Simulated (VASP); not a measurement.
Method: LDA (Ceperley-Alder, Perdew-Zunger), VASP's LDA PAW potentials (set 64) (plane waves; VASP).

VASP ran on this input.

INCAR:
```
NELM = 100   ! most electronic steps
LREAL = .FALSE.
SIGMA = 0.05   ! width (eV)
SYSTEM = TiO2
EDIFF = 1E-6
ISIF = 3
LASPH = .TRUE.   ! aspherical one-centre terms
PREC = Accurate
ISMEAR = 0   ! Gaussian
EDIFFG = -0.02   ! ionic stop
LCHARG = .FALSE.
NSW = 60   ! most ionic steps
LMAXMIX = 4   ! l cut-off of mixed one-centre charges
LWAVE = .FALSE.
IBRION = 2
ALGO = Normal
ENCUT = 520
```

KPOINTS:
```
Automatic mesh
0
Gamma
8 8 8
0 0 0
```

**POSCAR**
```
TiO2
1
   -1.8733992700     1.8733992700     4.7358660862
    1.8733992700    -1.8733992700     4.7358660862
    1.8733992700     1.8733992700    -4.7358660862
Ti O
2 4
Direct
  0.7500000000   0.2500000000   0.5000000000
  0.0000000000   0.0000000000   0.0000000000
  0.5418114820   0.0418114820   0.5000000000
  0.7918114820   0.7918114820   1.0000000000
  0.2081885180   0.2081885180   1.0000000000
  0.9581885180   0.4581885180   0.5000000000
```

POTCAR, in this order: Ti_sv O (LDA.64 set). Program: vasp_std.

Output

### OUTCAR
```
 ion  position               nearest neighbor table
   1  0.750  0.250  0.500-   4 1.91   5 1.91   4 1.91   5 1.91   3 1.97   6 1.97
   2  0.000  0.000  0.000-   3 1.91   6 1.91   3 1.91   6 1.91   5 1.97   4 1.97
   3  0.542  0.042  0.500-   2 1.91   2 1.91   1 1.97
   4  0.792  0.792  0.000-   1 1.91   1 1.91   2 1.97
   5  0.208  0.208  0.000-   1 1.91   1 1.91   2 1.97
   6  0.958  0.458  0.500-   2 1.91   2 1.91   1 1.97
  LATTYP: Found a body centered tetragonal cell.
 ALAT       =     3.7467985400
 C/A-ratio  =     2.5279534171
 Subroutine PRICEL returns:
 Original cell was already a primitive cell.
 Subroutine GETGRP returns: Found 16 space group operations
The static configuration has the point symmetry D_2d.
 The point group associated with its full space group is D_4h.
The dynamic configuration has the point symmetry D_2d.
 Subroutine INISYM returns: Found 16 space group operations
 Subroutine IBZKPT returns following result:
 Found     59 irreducible k-points:

 Following reciprocal coordinates:
            Coordinates               Weight
  0.000000  0.000000  0.000000      1.000000
  0.125000  0.000000  0.000000      8.000000
  0.250000  0.000000  0.000000      8.000000
  0.375000  0.000000  0.000000      8.000000
  0.500000  0.000000  0.000000      4.000000
  0.125000  0.125000  0.000000      8.000000
  0.250000  0.125000  0.000000     16.000000
  0.375000  0.125000  0.000000     16.000000
  0.500000  0.125000 -0.000000     16.000000
 -0.375000  0.125000  0.000000     16.000000
 -0.250000  0.125000  0.000000     16.000000
 -0.125000  0.125000  0.000000      4.000000
  0.250000  0.250000  0.000000      8.000000
  0.375000  0.250000 -0.000000     16.000000
  0.500000  0.250000  0.000000     16.000000
 -0.375000  0.250000  0.000000     16.000000
 -0.250000  0.250000  0.000000      4.000000
  0.375000  0.375000  0.000000      8.000000
  0.500000  0.375000  0.000000     16.000000
 -0.375000  0.375000  0.000000      4.000000
  0.500000  0.500000  0.000000      2.000000
  0.125000  0.125000  0.125000      8.000000
  0.250000  0.125000  0.125000     16.000000
  0.375000  0.125000  0.125000      8.000000
 -0.125000  0.125000  0.125000      4.000000
  0.250000  0.250000  0.125000      8.000000
  0.375000  0.250000  0.125000     16.000000
  0.500000  0.250000  0.125000      8.000000
 -0.250000  0.250000  0.125000      8.000000
 -0.125000  0.250000  0.125000      8.000000
  0.375000  0.375000  0.125000      4.000000
 -0.375000  0.375000  0.125000      8.000000
 -0.250000  0.375000  0.125000     16.000000
 -0.125000  0.375000  0.125000      8.000000
  0.500000  0.500000  0.125000      4.000000
 -0.375000  0.500000  0.125000     16.000000
 -0.250000  0.500000  0.125000     16.000000
 -0.125000  0.500000  0.125000      8.000000
 -0.375000 -0.375000  0.125000      8.000000
 -0.250000 -0.375000  0.125000     16.000000
   k-points           NKPTS =     59   k-points in BZ     NKDIM =     59   number of bands    NBANDS=     28
   number of dos      NEDOS =    301   number of ions     NIONS =      6
   total plane-waves  NPLWV =  64000
   dimension x,y,z NGX =    40 NGY =   40 NGZ =   40
   dimension x,y,z NGXF=    80 NGYF=   80 NGZF=   80
   ions per type =               2   4
   PREC   = accura    normal or accurate (medium, high low for compatibility)
   ISTART =      0    job   : 0-new  1-cont  2-samecut
   ICHARG =      2    charge: 1-file 2-atom 10-const
   ISPIN  =      1    spin polarized calculation?
   LNONCOLLINEAR =      F non collinear calculations
   LSORBIT =      F    spin-orbit coupling
   INIWAV =      1    electr: 0-lowe 1-rand  2-diag
...
```

File OSZICAR:
```
       N       E                     dE             d eps       ncg     rms          rms(c)
DAV:   1     0.678424017449E+03    0.67842E+03   -0.25082E+04  3304   0.199E+03
DAV:   2     0.363868050917E+02   -0.64204E+03   -0.62284E+03  3676   0.579E+02
DAV:   3    -0.701255978441E+02   -0.10651E+03   -0.10338E+03  5040   0.213E+02
DAV:   4    -0.751939643877E+02   -0.50684E+01   -0.50636E+01  4512   0.483E+01
DAV:   5    -0.754051994447E+02   -0.21124E+00   -0.21119E+00  4588   0.801E+00    0.334E+01
DAV:   6    -0.594638624220E+02    0.15941E+02   -0.11526E+02  4196   0.105E+02    0.123E+01
DAV:   7    -0.589628692340E+02    0.50099E+00   -0.16288E+01  4336   0.326E+01    0.840E+00
DAV:   8    -0.589498610237E+02    0.13008E-01   -0.31947E+00  4248   0.174E+01    0.344E+00
DAV:   9    -0.588329398709E+02    0.11692E+00   -0.11916E+00  4456   0.102E+01    0.108E+00
DAV:  10    -0.588387565275E+02   -0.58167E-02   -0.96947E-02  3860   0.241E+00    0.343E-01
DAV:  11    -0.588367195759E+02    0.20370E-02   -0.14448E-02  3896   0.781E-01    0.566E-02
DAV:  12    -0.588368547399E+02   -0.13516E-03   -0.13554E-03  4876   0.368E-01    0.104E-01
DAV:  13    -0.588367610187E+02    0.93721E-04   -0.66686E-04  4600   0.214E-01    0.129E-02
DAV:  14    -0.588367629779E+02   -0.19592E-05   -0.30463E-05  4968   0.485E-02    0.936E-03
DAV:  15    -0.588367622717E+02    0.70615E-06   -0.24717E-06  3040   0.154E-02
   1 F= -.58836762E+02 E0= -.58836762E+02  d E =-.588368E+02
       N       E                     dE             d eps       ncg     rms          rms(c)
DAV:   1    -0.588378293188E+02   -0.10663E-02   -0.98842E-02  3396   0.303E+00    0.298E-01
DAV:   2    -0.588371092653E+02    0.72005E-03   -0.54666E-03  4040   0.698E-01    0.147E-01
DAV:   3    -0.588367593613E+02    0.34990E-03   -0.16674E-03  4216   0.335E-01    0.390E-02
DAV:   4    -0.588367616001E+02   -0.22388E-05   -0.31835E-04  4688   0.107E-01    0.306E-02
DAV:   5    -0.588367638200E+02   -0.22199E-05   -0.14653E-05  4288   0.412E-02    0.178E-02
DAV:   6    -0.588367701804E+02   -0.63604E-05   -0.19079E-05  5536   0.294E-02    0.740E-03
DAV:   7    -0.588367707143E+02   -0.53393E-06   -0.14691E-06  2476   0.120E-02
   2 F= -.58836771E+02 E0= -.58836771E+02  d E =-.844258E-05
       N       E                     dE             d eps       ncg     rms          rms(c)
DAV:   1    -0.588371235951E+02   -0.35341E-03   -0.23732E-02  3360   0.148E+00    0.146E-01
DAV:   2    -0.588369512030E+02    0.17239E-03   -0.13245E-03  4000   0.343E-01    0.723E-02
DAV:   3    -0.588368671797E+02    0.84023E-04   -0.40434E-04  4216   0.163E-01    0.194E-02
DAV:   4    -0.588368671859E+02   -0.61436E-08   -0.78331E-05  4720   0.533E-02    0.153E-02
DAV:   5    -0.588368677115E+02   -0.52561E-06   -0.34289E-06  3064   0.204E-02
   3 F= -.58836868E+02 E0= -.58836868E+02  d E =-.105440E-03
```

File OUTCAR:
```
------------------------ aborting loop because EDIFF is reached ----------------------------------------
  FORCE on cell =-STRESS in cart. coord.  units (eV):
  Direction    XX          YY          ZZ          XY          YZ          ZX
  --------------------------------------------------------------------------------------
  Total        0.0351286      0.0351286      0.0494557      0.0000000      0.0000000      0.0000000
  in kB        0.8472453      0.8472453      1.1927945      0.0000000      0.0000000      0.0000000
  external PRESSURE =       0.9624284 kB  Pullay stress =       0.0000000 kB
  volume of cell :       66.43
      direct lattice vectors                 reciprocal lattice vectors
    -1.873298344  1.873298344  4.732469255     0.000000000  0.266908900  0.105653090
     1.873298344 -1.873298344  4.732469255     0.266908900  0.000000000  0.105653090
     1.873298344  1.873298344 -4.732469255     0.266908900  0.266908900  0.000000000
 POSITION                                       TOTAL-FORCE (eV/Angst)
 -----------------------------------------------------------------------------------
     -0.00000      1.87330      2.36623        -0.000000     -0.000000      0.000000
      0.00000      0.00000      0.00000        -0.000000     -0.000000      0.000000
      0.00000      1.87330      0.39644         0.000000      0.000000      0.002454
      0.00000      0.00000      7.49515        -0.000000     -0.000000      0.002454
      0.00000      0.00000      1.96979         0.000000      0.000000     -0.002454
      0.00000      1.87330      4.33603         0.000000      0.000000     -0.002454
 -----------------------------------------------------------------------------------
    total drift:                                0.000000     -0.000000     -0.000000
  FREE ENERGIE OF THE ION-ELECTRON SYSTEM (eV)
  ---------------------------------------------------
  free  energy   TOTEN  =       -58.8368677115 eV

  energy  without entropy=      -58.8368677115  energy(sigma->0) =      -58.83686771

 reached required accuracy - stopping structural energy minimisation
```
(Selected blocks of OUTCAR.)

**CONTCAR**
```
TiO2
   1.00000000000000
    -1.8732983438006887    1.8732983438006887    4.7324692554647099
     1.8732983438006887   -1.8732983438006887    4.7324692554647099
     1.8732983438006887    1.8732983438006887   -4.7324692554647099
  Ti              O
     2     4
Direct
     0.7500000000000000    0.2500000000000000    0.5000000000000000
     0.0000000000000000    0.0000000000000000    0.0000000000000000
     0.5418855519985092    0.0418855519985092    0.5000000000000000
     0.7918855519985092    0.7918855519985092    0.0000000000000000
     0.2081144480014908    0.2081144480014908    0.0000000000000000
     0.9581144480014908    0.4581144480014908    0.5000000000000000
```

### OUTCAR
```
 val. band max:        3.2940573741   @ k =  -0.3750   0.3750   0.0000

 cond. band min:       5.3846960678   @ k =   0.0000   0.0000   0.0000


 Fermi energy:         3.6219757002

 k-point     1 :       0.0000    0.0000    0.0000
  band No.  band energies     occupation
      1     -52.2352      2.00000
      2     -52.1629      2.00000
      3     -29.1535      2.00000
      4     -28.8807      2.00000
      5     -28.8807      2.00000
      6     -28.7992      2.00000
      7     -28.7992      2.00000
      8     -28.6992      2.00000
      9     -14.1330      2.00000
     10     -13.0604      2.00000
     11     -12.8724      2.00000
     12     -12.5376      2.00000
     13      -0.7522      2.00000
     14      -0.5858      2.00000
     15      -0.5858      2.00000
     16      -0.2406      2.00000
     17       1.1612      2.00000
     18       1.1612      2.00000
     19       1.2728      2.00000
     20       2.5419      2.00000
     21       2.5620      2.00000
     22       2.5620      2.00000
     23       2.8270      2.00000
     24       2.8270      2.00000
     25       5.3847      0.00000
     26       6.1804      0.00000
     27       7.3899      0.00000
     28       7.3908      0.00000

 k-point     2 :       0.1250    0.0000    0.0000
  band No.  band energies     occupation
      1     -52.2328      2.00000
      2     -52.1646      2.00000
      3     -29.1486      2.00000
      4     -28.9036      2.00000
      5     -28.8825      2.00000
      6     -28.8086      2.00000
      7     -28.7963      2.00000
      8     -28.7005      2.00000
      9     -14.0416      2.00000
     10     -13.0095      2.00000
     11     -12.8451      2.00000
     12     -12.5163      2.00000
     13      -0.8461      2.00000
     14      -0.7565      2.00000
     15      -0.5714      2.00000
     16      -0.2574      2.00000
     17       1.0987      2.00000
     18       1.1310      2.00000
     19       1.3854      2.00000
     20       2.1962      2.00000
...
```

The compound is TiO2 in the anatase structure, one of several forms; rutile is the usual stable one. This run relaxes it. Symmetry was kept, so distortions that lower it aren't found. The start is the result of an earlier pass.
